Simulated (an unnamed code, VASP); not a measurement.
**Cross-check of SiSe2 between VASP and the unnamed code**

Aim: how closely do two programs agree when they are given the same cell, functional and k mesh? Of the first pair: The structure shown is the start of the unnamed-code relaxation below; VASP solves that cell, so the two are compared at the walk's first step.

Method: plane waves, with VASP 6.6.1 beside it; PBE, in the unnamed code.

## (1) The structure

The cell holds 3 atoms: 1 Si and 2 Se. Its edges and angles: a = 3.450 Å, b = 3.450 Å, c = 30.460 Å, α = 90.0°, β = 90.0°, γ = 120.0°. Vacuum lies along c. The height across the vacuum is the one that the program set for its solve, not the one typed.

## (2) the unnamed code: relaxation, PBE

The unnamed code runs on its PAW soft_1 files.

The two programs are compared at the cell with which this relaxation starts, whose forces are those of its first step.

File input.yaml:

```yaml
crystal:
  lattice:
    - [3.45, 0.0, 0.0]
    - [-1.725, 2.98779, 0.0]
    - [0.0, 0.0, 20.0]
  atoms:
    - { symbol: Si, position: [0.333333, 0.666667, 0.5] }
    - { symbol: Se, position: [0.666667, 0.333333, 0.58325] }
    - { symbol: Se, position: [0.666667, 0.333333, 0.41675] }
  periodic: [true, true, false]
kpoints:
  mp_grid: { grid: [6, 6, 1] }
hamiltonian:
  xc: pbe
  pseudopotentials: { kind: paw, paw: { folder: soft_1 } }
scf:
  occupations: { method: gaussian, width: 0.1 }
output:
  forces: true
  stress: true
  eigenvalues: true
relax:
  adjacent_minimum: "off"
  f_tol: 0.05
  max_steps: 80
  cell: { stress_2d_tol: 0.02 }
```

Command:

```
$ dft run input.yaml --threads 4 --pin off --max-ram 16384MiB --backend cpu --events-out ev --progress --plain --runs-dir out
```

Numbers of over 12 decimals in the logs are rounded to 6 here.

Output:

```text
Warning: crystal.periodic: the lattice vector that does not repeat stood 0.000° off the slab's normal, 20.000 Å along it as the deck builds it. The run solves the slab on a vector along the normal, 30.460 Å long, with every atom where it was (on the deck's vector they left 16.67 Å outside them, and the widest stretch free of ions among them is 1.67 Å). A fractional position that the run reports is one of the run's ce [...]
Warning: the atoms were moved onto the symmetric positions of the space group found under crystal.symmetry.tolerance 1.0e-5 (fractional; no operation is sought that the atoms, as they stand in a round, miss by more than twice it, and no atom is moved by as much as it), and the run uses the moved positions. Before a round's move an operation carried an atom to 4.60e-6 Å from where it should land, the largest such dist [...]
[...]
SCF iter   4: F=—  HF=-11573.770370 eV  |F-HF|=—  |Δ(HF+E_count)|=   7.27e-6  Δρ=1.43e-5  dr2=1.94e-6  ethr=1.13e-7  ⟨swp⟩=2.6  Hψ=217  notcnv=0
SCF iter   5: F=-11573.770370 eV  HF=-11573.770370 eV  |F-HF|=1.26e-7  |Δ(HF+E_count)|=   9.61e-8  Δρ=3.03e-6  dr2=3.09e-8  ethr=8.33e-10  ⟨swp⟩=11.9  Hψ=929  notcnv=0
SCF 4 converged in 5 iterations: F = -11573.770370 eV  dr2 = 3.09e-8
relax step   4: F+E_penalty+E_count = -11573.77037001 eV  Δ(F+E_penalty+E_count) = -4.025e-3 eV  max|allowed force component| = 3.892e-2 eV/Å  Δτ_max = 0.0158 Å  P = -0.244 N/m  Ω = 314.056 Å³  energy of the carried Pulay correction = -8.573e-7 eV  fix = [c, alpha, beta]  reactions: c +0.000 N/m  (5 SCF iters, dr2 threshold 3.00e-7 eV, accepted)
[...]
relax step   5: F+E_penalty+E_count = -11573.77076110 eV  Δ(F+E_penalty+E_count) = -3.911e-4 eV  max|allowed force component| = 6.321e-3 eV/Å  Δτ_max = 0.0021 Å  P = -0.074 N/m  Ω = 313.172 Å³  energy of the carried Pulay correction = +8.909e-6 eV  fix = [c, alpha, beta]  reactions: c +0.000 N/m  (4 SCF iters, dr2 threshold 8.40e-8 eV, accepted)
[...]
relax step   6: F+E_penalty+E_count = -11573.77079619 eV  Δ(F+E_penalty+E_count) = -3.509e-5 eV  max|allowed force component| = 7.029e-5 eV/Å  Δτ_max = 0.0004 Å  P = +0.001 N/m  Ω = 312.794 Å³  energy of the carried Pulay correction = +1.310e-5 eV  fix = [c, alpha, beta]  reactions: c +0.000 N/m  (5 SCF iters, dr2 threshold 7.69e-9 eV, accepted)
[...]
relax step   7: F+E_penalty+E_count = -11573.77078099 eV  Δ(F+E_penalty+E_count) = +1.520e-5 eV  max|allowed force component| = 8.073e-5 eV/Å  Δτ_max = 0.0000 Å  P = +0.002 N/m  Ω = 312.794 Å³  fix = [c, alpha, beta]  reactions: c +0.000 N/m  stress off target by 1.76e-3 N/m on what of the cell is left free  SCF on the basis re-selected at this cell (its energy is not comparable with the rows above)  (6 SCF iters)
basis re-selected at this cell: Δ(F+E_penalty+E_count) = +1.520e-5 eV, ΔP = +0.001 N/m vs the last step (what re-selecting the basis moved, of the pressure what is left beyond the Pulay correction that the steps carried, after the strain that the cell walked since its last selection, with what the two solves' SCF thresholds leave and, on support functions, any second-order correction that the steps lacked; it is no m [...]
SCF converged after 6 iterations
Free energy (F): -11573.770781 eV
Harris-Foulkes:  -11573.770781 eV  (|F-HF|=2.73e-11)
Internal energy: -11573.764892 eV  (E = F + TS)
E sigma→0 (E₀):  -11573.767836 eV
Entropy (-TS):   -0.005889 eV (-1.963 meV/atom)
Fermi energy:    -5.167100 eV
--- Per-component energies (eV) ---
  E_band       = -1236.999614
  E_kinetic    = 262.785477
  E_local      = -71756.361561  (includes V_loc(G=0)·N_el)
  E_nonlocal   = -687.706913
  E_hartree    = 35775.239395
  E_xc         = -226.417252
  E_vxc        = -228.265841  (∫ρ·V_xc dr)
  E_paw        = -4771.337613  (= ΣΔE_a)
  E_vpaw       = -377.928971  (= ΣTr[D̂ρ^β])
  E_aug_tail   = -0.000761  (compensation charges beyond the density's cutoff)
  E_ewald      = 29830.034336
  E_smearing   = -0.005889  (= −TS)
  E_closure    = 0.000000  (closes the sum)
  Σ components = -11573.770781   (vs F -11573.770781, Δ=0.00e0)
--- Forces (eV/Å), atoms counted from 1 ---
  atom   1  Si    -0.00000000    -0.00000000     0.00000000
  atom   2  Se     0.00000000     0.00000000     0.00008073
  atom   3  Se     0.00000000     0.00000000    -0.00008073
  max |Σ_I F_I| component: 3.67e-17 eV/Å
--- 2D stress c σ (N/m, compression-positive) ---
        0.001756       0.000000       0.000000
       -0.000000       0.001756       0.000000
        0.000000       0.000000       0.000000
  P = ½ c Tr σ = 0.0018 N/m
--- Band table (eV; the first three rows and the last of 7) ---
  k-point 0: bands = ["-52.8762", "-52.8762", "-52.8761", "-52.8761", "-52.8208", "-52.8208", "-52.8198", "-52.8198", "-52.8055", "-52.8019", "-20.4954", "-18.8413", "-12.3783", "-7.7165", "-6.2298", "-6.2298", "-4.8170", "-4.8170", "-4.1045", "-1.7766", "-1.7766", "-1.1387"]
  k-point 1: bands = ["-52.8762", "-52.8761", "-52.8756", "-52.8756", "-52.8210", "-52.8208", "-52.8200", "-52.8199", "-52.8052", "-52.8016", "-20.1515", "-18.5565", "-12.2323", "-8.5444", "-7.6390", "-6.8728", "-6.5524", "-5.2355", "-3.5098", "-1.9977", "-0.9975", "-0.2822"]
  k-point 2: bands = ["-52.8762", "-52.8761", "-52.8745", "-52.8744", "-52.8215", "-52.8210", "-52.8204", "-52.8200", "-52.8046", "-52.8010", "-19.2569", "-17.8607", "-12.7956", "-10.1059", "-9.5265", "-7.7497", "-6.4683", "-5.9088", "-4.8032", "-2.8582", "-1.0488", "-0.4247"]
  k-point 6: bands = ["-52.8749", "-52.8749", "-52.8748", "-52.8747", "-52.8214", "-52.8214", "-52.8204", "-52.8204", "-52.8042", "-52.8006", "-18.2663", "-17.1869", "-13.5410", "-10.9716", "-10.0763", "-9.3594", "-8.6768", "-5.6891", "-4.5288", "-3.1995", "0.0749", "1.0043"]
--- Relaxed structure (6 steps of the walk, 5 accepted, 1 SCFs on fresh bases) ---
  F+E_penalty+E_count = -11573.77078099 eV   max|allowed force component| = 8.073e-5 eV/Å   (the final SCF, on the basis selected at the relaxed cell)
  cell:  # Å, volume = 312.7937 Å³
    - [3.443489, 0, 0.0]
    - [-1.721745, 2.982149, 0.0]
    - [0.0, 0.0, 30.46]
  atoms:
    - { symbol: Si, position: [0.333333, 0.666667, 0.328299] }
    - { symbol: Se, position: [0.666667, 0.333333, 0.380410] }
    - { symbol: Se, position: [0.666667, 0.333333, 0.276189] }
```

It took 10 s on 4 threads of Arm Neoverse V1, shared host; peak memory 0.56 GiB.

The column dr2 measures how far the density is from self-consistency, as an energy; F and HF (Harris–Foulkes) agree once it is small.

## (3) VASP: single point, PBE, start cell, pair 1

The same cell, functional, mesh and smearing now go to VASP, with its own data sets.

Lines of VASP's logs that name or quote its potential files are left out.

File INCAR:

```
SYSTEM = SiSe2
PREC = Accurate
ENCUT = 400
EDIFF = 1E-06
NELM = 120
ISMEAR = 0
SIGMA = 0.1
LREAL = .FALSE.
ALGO = Normal
GGA = PE
NBANDS = 14
LORBIT = 11
LWAVE = .FALSE.
LCHARG = .FALSE.
ISIF = 2
LDIPOL = .TRUE.
IDIPOL = 3
DIPOL = 0.5 0.5 0.328
LVHAR = .TRUE.
LASPH = .TRUE.
GGA_COMPAT = .FALSE.
NELMDL = -8
KPAR = 2
```

File POSCAR:

```
SiSe2
1.0
    3.4500010000      0.0000000000      0.0000000000
   -1.7250010000      2.9877890000      0.0000000000
    0.0000000000      0.0000000000     30.4600000000
Si Se
1 2
Direct
    0.3333333742      0.6666665551      0.3282994091
    0.6666669157      0.3333334449      0.3829612607
    0.6666669157      0.3333334449      0.2736375575
```

File KPOINTS:

```
Automatic mesh
0
Gamma
6 6 1
0 0 0
```

PAW data sets: Si and Se (PBE family, release 64).

Command:

```
$ mpirun -np 2 vasp_std
```

Output:

```text
[banner, memory and clock lines left out]
running    2 mpi-ranks, on    1 nodes
 distrk:  each k-point on    1 cores,    2 groups
 distr:  one band on    1 cores,    1 groups

 POSCAR found type information on POSCAR SiSe
 POSCAR found :  2 types and       3 ions
 LDA part: xc-table for (Slater+PW92), standard interpolation
 POSCAR, INCAR and KPOINTS ok, starting setup
 FFT: planning ... GRIDC
 FFT: planning ... GRID_SOFT
 FFT: planning ... GRID
 WAVECAR not read
 entering main loop
       N       E                     dE             d eps       ncg     rms          rms(c)
DAV:   1     0.111360609397E+03    0.11136E+03   -0.40754E+03   196   0.630E+02
DAV:   2     0.155936231375E+01   -0.10980E+03   -0.10354E+03   344   0.129E+02
DAV:   3    -0.119325185649E+02   -0.13492E+02   -0.13278E+02   244   0.572E+01
DAV:   4    -0.122758649747E+02   -0.34335E+00   -0.34207E+00   264   0.112E+01
DAV:   5    -0.122830569016E+02   -0.71919E-02   -0.71870E-02   256   0.160E+00
DAV:   6    -0.122833025067E+02   -0.24561E-03   -0.24560E-03   264   0.317E-01
DAV:   7    -0.122833150463E+02   -0.12540E-04   -0.12539E-04   278   0.649E-02
DAV:   8    -0.122833154097E+02   -0.36340E-06   -0.36367E-06   258   0.116E-02    0.506E+00
DAV:   9    -0.121479782253E+02    0.13534E+00   -0.13328E-01   232   0.206E+00    0.296E+00
DAV:  10    -0.121162235047E+02    0.31755E-01   -0.14035E-01   250   0.208E+00    0.409E-01
DAV:  11    -0.121154933705E+02    0.73013E-03   -0.12084E-02   238   0.674E-01    0.306E-01
DAV:  12    -0.121152852412E+02    0.20813E-03   -0.81109E-04   290   0.191E-01    0.108E-01
DAV:  13    -0.121152575776E+02    0.27664E-04   -0.20725E-04   272   0.837E-02    0.435E-02
DAV:  14    -0.121152536895E+02    0.38881E-05   -0.87215E-05   268   0.502E-02    0.206E-02
DAV:  15    -0.121152823570E+02   -0.28667E-04   -0.76421E-06   238   0.138E-02    0.131E-02
DAV:  16    -0.121153937101E+02   -0.11135E-03   -0.23768E-05   220   0.199E-02    0.722E-03
DAV:  17    -0.121154381011E+02   -0.44391E-04   -0.66338E-06   256   0.979E-03    0.670E-03
DAV:  18    -0.121154713241E+02   -0.33223E-04   -0.18632E-06   218   0.566E-03    0.156E-03
DAV:  19    -0.121154848179E+02   -0.13494E-04   -0.17787E-07   194   0.199E-03    0.890E-04
DAV:  20    -0.121154979110E+02   -0.13093E-04   -0.37396E-07   200   0.195E-03    0.122E-03
DAV:  21    -0.121154991039E+02   -0.11929E-05   -0.34771E-08   206   0.699E-04    0.655E-04
DAV:  22    -0.121155017072E+02   -0.26033E-05   -0.66465E-08   188   0.912E-04    0.239E-04
DAV:  23    -0.121155020966E+02   -0.38937E-06   -0.83780E-09   206   0.348E-04
   1 F= -.12115502E+02 E0= -.12109672E+02  d E =-.116607E-01
```

Hardware: 2 MPI ranks of Intel Xeon Platinum 8375C at 2.90GHz (Ice Lake), shared host.

Parts of OUTCAR (step 3):

```text
ion  position               nearest neighbor table
   1  0.333  0.667  0.328-   3 2.60   2 2.60   3 2.60   2 2.60   3 2.60   2 2.60
   2  0.667  0.333  0.383-   1 2.60   1 2.60   1 2.60
   3  0.667  0.333  0.274-   1 2.60   1 2.60   1 2.60

  LATTYP: Found a hexagonal cell.
 ALAT       =     3.4500010000
 C/A-ratio  =     8.8289829481

 Subroutine GETGRP returns: Found 12 space group operations
 (whereof  6 operations were pure point group operations)

The static configuration has the point symmetry C_3v.
 The point group associated with its full space group is D_3h.

 Found      7 irreducible k-points:

   k-points           NKPTS =      7   k-points in BZ     NKDIM =      7   number of bands    NBANDS=     14

   dimension x,y,z NGX =    24 NGY =   24 NGZ =  200
   dimension x,y,z NGXF=    48 NGYF=   48 NGZF=  400

   ENCUT  =  400.0 eV  29.40 Ry    5.42 a.u.   5.63  5.63 49.67*2*pi/ulx,y,z

   NELECT =      16.0000    total number of electrons

 k-points in reciprocal lattice and weights: Automatic mesh
   0.00000000  0.00000000  0.00000000       0.028
   0.16666667 -0.00000000  0.00000000       0.167
   0.33333333  0.00000000  0.00000000       0.167
   0.50000000  0.00000000  0.00000000       0.083
   0.16666667  0.16666667  0.00000000       0.167
   0.33333333  0.16666667  0.00000000       0.333
   0.33333333  0.33333333  0.00000000       0.056

 dipolmoment           0.000000      0.000000      0.000003 electrons x Angstroem

 average (electrostatic) potential at core
       1 -93.8432       2 -61.4081       3 -61.4081

 E-fermi :  -2.9193

 k-point     1 :       0.0000    0.0000    0.0000
  band No.  band energies     occupation
    ...
      2     -16.5878      2.00000
      3     -10.3586      2.00000
      4      -5.7697      2.00000
      5      -3.7104      2.00000
      6      -3.7104      2.00000
      7      -2.5595      0.00000
      8      -2.5595      0.00000
      9      -1.9768      0.00000
     10       0.5375      0.00000
     11       0.5375      0.00000
    ...

 k-point     2 :       0.1667   -0.0000    0.0000
  band No.  band energies     occupation
    ...
      4      -5.9968      2.00000
      5      -5.6247      2.00000
      6      -4.3393      2.00000
      7      -4.3368      2.00000
      8      -2.9675      1.50515
      9      -1.3858      0.00000
     10       0.0034      0.00000
     11       1.1600      0.00000
     12       1.7785      0.00000
     13       1.9489      0.00000
    ...

 k-point     3 :       0.3333    0.0000    0.0000
  band No.  band energies     occupation
    ...
      4      -7.7624      2.00000
      5      -7.2151      2.00000
      6      -5.2017      2.00000
      7      -4.5052      2.00000
      8      -3.6272      2.00000
      9      -2.7293      0.00721
     10      -0.7349      0.00000
     11       1.0387      0.00000
     12       1.5039      0.00000
     13       2.5049      0.00000
    ...

  Total       -0.2243466     -0.2243467     -3.5654901      0.0000000      0.0000000      0.0000000
  in kB       -1.1448036     -1.1448040    -18.1941081      0.0000002      0.0000000      0.0000000
  external PRESSURE =      -6.8279053 kB  Pullay stress =       0.0000000 kB

  energy-cutoff  :      400.00
  volume of cell :      313.98
      direct lattice vectors                 reciprocal lattice vectors
     3.450001000  0.000000000  0.000000000     0.289854988  0.167347877  0.000000000
    -1.725001000  2.987789000  0.000000000     0.000000000  0.334695656  0.000000000
     0.000000000  0.000000000 30.460000000     0.000000000  0.000000000  0.032829941

 POSITION                                       TOTAL-FORCE (eV/Angst)
 -----------------------------------------------------------------------------------
      0.00000      1.99186     10.00000         0.000000     -0.000000      0.000000
      1.72500      0.99593     11.66500         0.000000      0.000000     -1.065331
      1.72500      0.99593      8.33500        -0.000000     -0.000000      1.065331
 -----------------------------------------------------------------------------------
    total drift:                               -0.000509     -0.000253      0.000004

  FREE ENERGIE OF THE ION-ELECTRON SYSTEM (eV)
  ---------------------------------------------------
  free  energy   TOTEN  =       -12.1155020966 eV

  energy  without entropy=      -12.1038414265  energy(sigma->0) =      -12.10967176

 vacuum level on the upper side and lower side of the slab         2.068         2.068

 total charge
# of ion       s       p       d       tot
------------------------------------------
    1        0.746   0.666   0.000   1.412
    2        1.491   2.254   0.037   3.781
    3        1.491   2.254   0.037   3.781
--------------------------------------------------
tot          3.727   5.173   0.074   8.974

[... 3 further parts left out ...]
```

The run ends at a pressure of -0.68 GPa, with forces up to 1.1 eV/Å.

## (4) Side by side

Known differences besides the potentials themselves: the unnamed code cuts the interaction across the vacuum, VASP repeats the sheet with a dipole correction (LDIPOL); the data sets hold 36 valence electrons in the unnamed code (on its PAW soft_1 files) and 16 in VASP; the unnamed code takes its cutoff from its data sets, VASP runs at 400 eV. Total energies have different zeros and are not compared.

Forces (eV/Å; atoms numbered as in POSCAR):

| atom | unnamed code x, y, z | VASP x, y, z |
| --- | --- | --- |
| Si1 | 0.000, 0.000, 0.000 | 0.000, 0.000, 0.000 |
| Se2 | 0.000, 0.000, -1.082 | 0.000, 0.000, -1.065 |
| Se3 | 0.000, 0.000, 1.082 | 0.000, 0.000, 1.065 |

The forces differ by 7.8 meV/Å r.m.s., which is 1.5 % of the r.m.s. force of 0.502 eV/Å (both taken over all components). Where the cell holds vacuum, a pressure given here is an average over it and none of the material.

## (5) the unnamed code: relaxation, PBE

This run makes the geometry at which the two programs are then compared.

The structure compared here is the end of the unnamed-code relaxation.

This is the run of step 2 again, met here at its other cell.

## (6) VASP: single point, PBE, relaxed cell, pair 2

The same cell, functional, mesh and smearing now go to VASP, with its own data sets.

INCAR is that of step 3.

File POSCAR:

```
SiSe2
1.0
    3.4434891696      0.0000000000      0.0000000000
   -1.7217445848      2.9821490985      0.0000000000
    0.0000000000      0.0000000000     30.4600000000
Si Se
1 2
Direct
    0.3333333333      0.6666666667      0.3282994091
    0.6666666667      0.3333333333      0.3804096425
    0.6666666667      0.3333333333      0.2761891757
```

KPOINTS is that of step 3.

Command:

```
$ mpirun -np 2 vasp_std
```

Output:

```text
[... set-up lines as in an earlier step ...]
 entering main loop
       N       E                     dE             d eps       ncg     rms          rms(c)
DAV:   1     0.107838714045E+03    0.10784E+03   -0.42855E+03   196   0.648E+02
DAV:   2    -0.360940101523E+00   -0.10820E+03   -0.10025E+03   348   0.126E+02
DAV:   3    -0.120830992266E+02   -0.11722E+02   -0.11379E+02   252   0.544E+01
DAV:   4    -0.123639162069E+02   -0.28082E+00   -0.27813E+00   270   0.985E+00
[...]
DAV:  20    -0.122051051654E+02   -0.75313E-05   -0.17681E-07   182   0.120E-03    0.825E-04
DAV:  21    -0.122051080580E+02   -0.28927E-05   -0.58472E-08   182   0.793E-04    0.168E-04
DAV:  22    -0.122051086274E+02   -0.56938E-06   -0.24543E-08   194   0.426E-04
   1 F= -.12205109E+02 E0= -.12202164E+02  d E =-.588909E-02
```

OUTCAR, selected parts (step 6):

```text
  Total        0.0210251      0.0210251      0.0415811      0.0000000      0.0000000      0.0000000
  in kB        0.1076936      0.1076936      0.2129850      0.0000000      0.0000000      0.0000000
  external PRESSURE =       0.1427907 kB  Pullay stress =       0.0000000 kB

 POSITION                                       TOTAL-FORCE (eV/Angst)
 -----------------------------------------------------------------------------------
     -0.00000      1.98810     10.00000         0.000000     -0.000000      0.000000
      1.72174      0.99405     11.58728        -0.000000      0.000000      0.018640
      1.72174      0.99405      8.41272        -0.000000      0.000000     -0.018640
 -----------------------------------------------------------------------------------
    total drift:                                0.000000     -0.000000     -0.000005

  FREE ENERGIE OF THE ION-ELECTRON SYSTEM (eV)
  ---------------------------------------------------
  free  energy   TOTEN  =       -12.2051086274 eV

  energy  without entropy=      -12.1992195403  energy(sigma->0) =      -12.20216408

[... 1 part as in an earlier step ...]

[... 2 further parts left out ...]
[key lines of the parts left out:]
E-fermi :  -3.0687
```

The run ends at a pressure of 0.01 GPa, with forces up to 0.019 eV/Å.

[end of part 1 of 2]

[Lines on the potential files, build, host, timing and source positions are cut from VASP's logs without a mark.]

[Logs are printed without paths, hosts, clocks, repeated set-up lines and the standing remarks that a program may print on its own settings, such as how far it seeks lower states.]

[Hosts, paths, dates, database ids (printed as entryN), source tags and the programs' standing remarks are cut or masked in the printed files.]

[VASP runs that did not converge can be left out without a line of their own.]
